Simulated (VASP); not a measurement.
Method: PBE GGA, VASP's PBE PAW potentials (set 64) (plane waves; VASP).

A VASP calculation is set up with these files.

### INCAR
```
SYSTEM = CdI2
PREC = Accurate
ENCUT = 300
EDIFF = 1E-6
NELM = 100
ALGO = Normal
LREAL = .FALSE.
LASPH = .TRUE.
ISMEAR = 0
SIGMA = 0.2
GGA = PE
LMAXMIX = 4
LWAVE = .FALSE.
LCHARG = .FALSE.
ISIF = 2
LDIPOL = .TRUE.
IDIPOL = 3
DIPOL = 0.5 0.5 0.5
```

File POSCAR:
```
CdI2
1
    4.2506750000     0.0000000000     0.0000000000
   -2.1253370000     3.6811920000     0.0000000000
    0.0000000000     0.0000000000    15.4443000000
Cd I
1 2
Direct
  0.0000000000   0.0000000000   0.5000030000
  0.3333330000   0.6666670000   0.6115070000
  0.6666670000   0.3333330000   0.3884930000
```

**KPOINTS**
```
Automatic mesh
0
Gamma
7 7 1
0 0 0
```

POTCAR, in this order: Cd I (PBE.64 set). Program: vasp_std.

The cell holds a wide vacuum, so values per volume refer to the whole cell.

What does the run give for the energy per atom (σ→0)?

- energy per atom (σ→0): -1.840 eV/atom

**OSZICAR**
```
...
DAV:  13    -0.552048354804E+01   -0.21229E-04   -0.26017E-06   309   0.832E-03    0.440E-03
DAV:  14    -0.552050949068E+01   -0.25943E-04   -0.55352E-06   304   0.876E-03    0.366E-03
DAV:  15    -0.552051722216E+01   -0.77315E-05   -0.11911E-06   283   0.409E-03    0.152E-03
DAV:  16    -0.552052155201E+01   -0.43299E-05   -0.89246E-07   258   0.397E-03    0.144E-03
DAV:  17    -0.552052316043E+01   -0.16084E-05   -0.14489E-07   283   0.168E-03    0.623E-04
DAV:  18    -0.552052428822E+01   -0.11278E-05   -0.10574E-07   252   0.141E-03    0.565E-04
DAV:  19    -0.552052466627E+01   -0.37805E-06   -0.22267E-08   269   0.597E-04
   1 F= -.55205247E+01 E0= -.55205247E+01  d E =-.635935E-11
```

The cell is a sheet with vacuum, built from a database entry that may be metastable or hypothetical.
